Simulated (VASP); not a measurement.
Given:

```yaml
crystal:
  lattice:
    - [2.04503, -3.54209, 0.00000]
    - [2.04503, 3.54209, 0.00000]
    - [0.00000, 0.00000, 5.59982]
  atoms:
    - { symbol: Mn, position: [0.00000, 0.00000, 0.50000], spin: 3.2 }
    - { symbol: Mn, position: [0.00000, 0.00000, 0.00000], spin: 3.2 }
    - { symbol: Sb, position: [0.33333, 0.66667, 0.25000], spin: -0.1 }
    - { symbol: Sb, position: [0.66667, 0.33333, 0.75000], spin: -0.1 }
```

Level of theory: PBE GGA, VASP's PBE PAW potentials (set 64) (plane waves; VASP). Settings: 500 eV cut-off, 9×9×6 Γ-centred mesh, first-order Methfessel-Paxton smearing of 0.10 eV, potentials Mn_pv Sb.

Unless said otherwise, spin-orbit coupling is left out, though it shifts the bands of the heavy elements here.

Estimate the cell moment, energy per atom (σ→0), band gap (on the k-mesh) with the smallest direct gap where there is one.

* **band gap (on the k-mesh)**: none (metal, semimetal or under 0.01 eV)
* **cell moment**: 6.35 μB
* **energy per atom (σ→0)**: -6.595 eV/atom

Give the moment on each site (PAW-sphere projection).

```
site  moment (μB)
----  -----------
Mn1          3.22
Mn2          3.22
Sb3         -0.12
Sb4         -0.12
```

Total energies compare only between runs with the same potentials, cut-off and functional.

The compound is MnSb in the NiAs type structure. It was relaxed first, which changed the volume by -5 %.
